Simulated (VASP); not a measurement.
The input files of a VASP run:

**KPOINTS**
```
Automatic mesh
0
Monkhorst-Pack
10 9 3
0 0 0
```

### POSCAR
```
CuAu
1
    2.8560000000     0.0000000000     0.0000000000
    0.0000000000     2.8560000000     0.0000000000
    0.0000000000     0.0000000000     3.7434000000
Cu Au
1 1
Direct
  0.0000000000   0.0000000000   0.0000000000
  0.5000000000   0.5000000000   0.5000000000
```

### INCAR
```
SYSTEM = CuAu
PREC = Accurate
ENCUT = 400
EDIFF = 1E-6
NELM = 100
ALGO = Normal
LREAL = .FALSE.
LASPH = .TRUE.
ISMEAR = 1
SIGMA = 0.1
GGA = PE
LMAXMIX = 6
LWAVE = .FALSE.
LCHARG = .FALSE.
ISIF = 2
```

POTCAR, in this order: Cu Au (PBE.64 set). Program: vasp_std.

The resulting files:

### standard output
```
 POSCAR found type information on POSCAR CuAu
 POSCAR found :  2 types and       2 ions
 Reading from existing POTCAR
 Reading from existing POTCAR
 LDA part: xc-table for (Slater+PW92), standard interpolation

 -----------------------------------------------------------------------------
|                                                                             |
|           W    W    AA    RRRRR   N    N  II  N    N   GGGG   !!!           |
|           W    W   A  A   R    R  NN   N  II  NN   N  G    G  !!!           |
|           W    W  A    A  R    R  N N  N  II  N N  N  G       !!!           |
|           W WW W  AAAAAA  RRRRR   N  N N  II  N  N N  G  GGG   !            |
|           WW  WW  A    A  R   R   N   NN  II  N   NN  G    G                |
|           W    W  A    A  R    R  N    N  II  N    N   GGGG   !!!           |
|                                                                             |
|     Your reciprocal lattice and k-lattice belong to different lattice       |
|     classes:                                                                |
|                                                                             |
|        The reciprocal lattice is simple tetragonal,                         |
|        whereas your k-lattice is simple orthorhombic.                       |
|                                                                             |
|     Results are often still useful ...                                      |
|                                                                             |
 -----------------------------------------------------------------------------

 POSCAR, INCAR and KPOINTS ok, starting setup
 WAVECAR not read
 entering main loop
       N       E                     dE             d eps       ncg     rms          rms(c)
DAV:   1     0.116184721705E+03    0.11618E+03   -0.96348E+03  1556   0.167E+03
DAV:   2    -0.414075725195E+01   -0.12033E+03   -0.11443E+03  1563   0.294E+02
DAV:   3    -0.794595551984E+01   -0.38052E+01   -0.37523E+01  1906   0.636E+01
DAV:   4    -0.798548860503E+01   -0.39533E-01   -0.39528E-01  1669   0.558E+00
DAV:   5    -0.798671432220E+01   -0.12257E-02   -0.12257E-02  2186   0.111E+00    0.106E+01
DAV:   6    -0.753645295102E+01    0.45026E+00   -0.92631E+00  1508   0.868E+01    0.554E+00
DAV:   7    -0.707089966389E+01    0.46555E+00   -0.32212E+00  1845   0.916E+01    0.508E+00
DAV:   8    -0.703510373300E+01    0.35796E-01   -0.22531E-01  2144   0.110E+01    0.256E+00
DAV:   9    -0.702870732016E+01    0.63964E-02   -0.23798E-02  2348   0.390E+00    0.147E-01
DAV:  10    -0.702825809290E+01    0.44923E-03   -0.39129E-03  2200   0.113E+00    0.884E-02
DAV:  11    -0.702826159029E+01   -0.34974E-05   -0.24832E-04  2250   0.480E-01    0.473E-02
DAV:  12    -0.702824822728E+01    0.13363E-04   -0.58956E-05  2007   0.267E-01    0.310E-03
DAV:  13    -0.702824805002E+01    0.17726E-06   -0.17094E-06  1140   0.334E-02
   1 F= -.70282481E+01 E0= -.70281480E+01  d E =-.300122E-03
```

**OUTCAR**
```
------------------------ aborting loop because EDIFF is reached ----------------------------------------
  FORCE on cell =-STRESS in cart. coord.  units (eV):
  Direction    XX          YY          ZZ          XY          YZ          ZX
  --------------------------------------------------------------------------------------
  Total       -0.5634731     -0.5634731     -0.1848244      0.0000000     -0.0000000     -0.0000000
  in kB      -29.5665849    -29.5665849     -9.6981113      0.0000000     -0.0000000     -0.0000000
  external PRESSURE =     -22.9437604 kB  Pullay stress =       0.0000000 kB
  volume of cell :       30.53
      direct lattice vectors                 reciprocal lattice vectors
     2.856000000  0.000000000  0.000000000     0.350140056  0.000000000  0.000000000
     0.000000000  2.856000000  0.000000000     0.000000000  0.350140056  0.000000000
     0.000000000  0.000000000  3.743400000     0.000000000  0.000000000  0.267136827
 POSITION                                       TOTAL-FORCE (eV/Angst)
 -----------------------------------------------------------------------------------
      0.00000      0.00000      0.00000         0.000000      0.000000      0.000000
      1.42800      1.42800      1.87170         0.000000      0.000000      0.000000
 -----------------------------------------------------------------------------------
    total drift:                               -0.000000      0.000000      0.000000
  FREE ENERGIE OF THE ION-ELECTRON SYSTEM (eV)
  ---------------------------------------------------
  free  energy   TOTEN  =        -7.0282480500 eV

  energy  without entropy=       -7.0279479283  energy(sigma->0) =       -7.02814801
```
(Selected blocks of OUTCAR.)

### Question
Read the log: what went wrong, and how is it fixed?

### Answer
The cause: the mesh has unequal divisions along equivalent axes (10 and 9) and breaks the lattice's symmetry. It is also coarse along c, with 3 divisions against 7 in the sound run, and its even division shifts it off Γ along a only, so the changes below come from all three faults together. The run ends without an error. Against the sound run, the energy per atom (σ→0) rises by 0.011 eV/atom; the pressure decreases by only 0.04 GPa, because larger changes in the stress nearly cancel: in OUTCAR's sign, XX and YY are -2.96 GPa against -1.95 GPa in the sound run, and ZZ is -0.97 GPa against -2.85 GPa. To mend it, correct KPOINTS.
KPOINTS:
```
Automatic mesh
0
Gamma
10 10 7
0 0 0
```
The mended run (PBE GGA, plane waves, VASP's PBE PAW potentials (set 64)) converges, and its OSZICAR ends with
```
   1 F= -.70510364E+01 E0= -.70508627E+01  d E =-.521145E-03
```

The compound is CuAu in the L1_0 structure. The cell was not relaxed at this level.
